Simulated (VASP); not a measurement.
## SrO in VASP 6.6.1, single-point calculation

INCAR

```
PREC = Accurate
NELM = 120
NBANDS = 15
SIGMA = 0.02
ISIF = 2
ALGO = Damped
NSW = 0
ENCUT = 520
LWAVE = .FALSE.
LASPH = .TRUE.
LCHARG = .FALSE.
EDIFF = 1E-7
TIME = 0.1
NELMIN = 8
LREAL = .FALSE.
ISMEAR = -1
IBRION = -1
GGA = PE
```

KPOINTS

```
KPOINTS created by Atomic Simulation Environment
0
Gamma
8 8 8
0 0 0
```

POSCAR

```
Sr O
 1.0000000000000000
     0.0349035128000000    2.7922810265000000    2.7922810265000000
     2.7922810265000000    0.0349035128000000    2.7922810265000000
     2.8271845393000001    2.8271845393000001    0.0000000000000000
 Sr  O
   1   1
Cartesian
  0.0000000000000000 -0.0000000000000000  0.0125204334609432
  1.4135922696499998  1.4135922696499998  1.3836200797890568
```

The recommended PBE PAW datasets give the neutral cell 16 valence electrons.

Command

```
mpirun -np 1 vasp_std
```

Problem. How does this run end, and what does it give?

Solution. It didn't converge.

OSZICAR

```
N       E                     dE             d eps       ncg     rms           ort
DAV:   1     0.132514965519E+03    0.13251E+03   -0.85424E+03  1425   0.105E+03
DAV:   2    -0.520127953430E+00   -0.13304E+03   -0.11716E+03  1425   0.273E+02
DAV:   3    -0.135891407462E+02   -0.13069E+02   -0.12526E+02  1425   0.884E+01
DAV:   4    -0.147192304359E+02   -0.11301E+01   -0.10998E+01  1425   0.261E+01
DAV:   5    -0.148669823041E+02   -0.14775E+00   -0.14520E+00  1425   0.836E+00
SDA:   6    -0.486964279256E+01    0.99973E+01   -0.33686E+01  1425   0.337E+02   0.000E+00
DMP:   7    -0.781849923741E+01   -0.29489E+01   -0.34091E+01  1425   0.180E+02   0.253E+02
DMP:   8    -0.103846986717E+02   -0.25662E+01   -0.15434E+01  1425   0.452E+01   0.172E+02
DMP:   9    -0.112121568005E+02   -0.82746E+00   -0.15468E+00  1425   0.883E+00   0.105E+01
DMP:  10    -0.110532551969E+02    0.15890E+00    0.39877E-01  1425   0.267E+01  -0.484E+01
...
DMP: 112    -0.117590418216E+02   -0.31862E-06   -0.30995E-06  1425   0.112E-05   0.312E-05
DMP: 113    -0.117590421318E+02   -0.31024E-06   -0.30101E-06  1425   0.108E-05   0.304E-05
DMP: 114    -0.117590424332E+02   -0.30137E-06   -0.29167E-06  1425   0.105E-05   0.295E-05
DMP: 115    -0.117590427254E+02   -0.29219E-06   -0.28286E-06  1425   0.101E-05   0.286E-05
DMP: 116    -0.117590430089E+02   -0.28353E-06   -0.27508E-06  1425   0.987E-06   0.278E-05
DMP: 117    -0.117590432849E+02   -0.27592E-06   -0.26841E-06  1425   0.966E-06   0.271E-05
DMP: 118    -0.117590435542E+02   -0.26936E-06   -0.26291E-06  1425   0.949E-06   0.265E-05
DMP: 119    -0.117590438182E+02   -0.26395E-06   -0.25846E-06  1425   0.937E-06   0.260E-05
DMP: 120    -0.117590440777E+02   -0.25957E-06   -0.25493E-06  1425   0.927E-06   0.256E-05
   1 F= -.11759044E+02 E0= -.11759044E+02  d E =-.151253E-12
```

Standard output (part)

```
POSCAR found type information on POSCAR SrO
 POSCAR found :  2 types and       2 ions
 LDA part: xc-table for (Slater+PW92), standard interpolation
 POSCAR, INCAR and KPOINTS ok, starting setup
 WAVECAR not read
 entering main loop
 final diagonalization occupied
|     The electronic self-consistency was not achieved in the given           |
|     number of steps (NELM). The forces and other quantities evaluated       |
|     might not be reliable so examine the results carefully. If you find     |
|     spurious results, we suggest increasing NELM, if you were close to      |
|     convergence or switching to a different ALGO or adjusting the           |
|     density mixing parameters otherwise.                                    |
```

Run time: the VASP run behind this (2 atoms in its input) lasted 2.2 min of wall time on one MPI rank of Intel Xeon 6975P-C. The host was shared, so the time is rough.
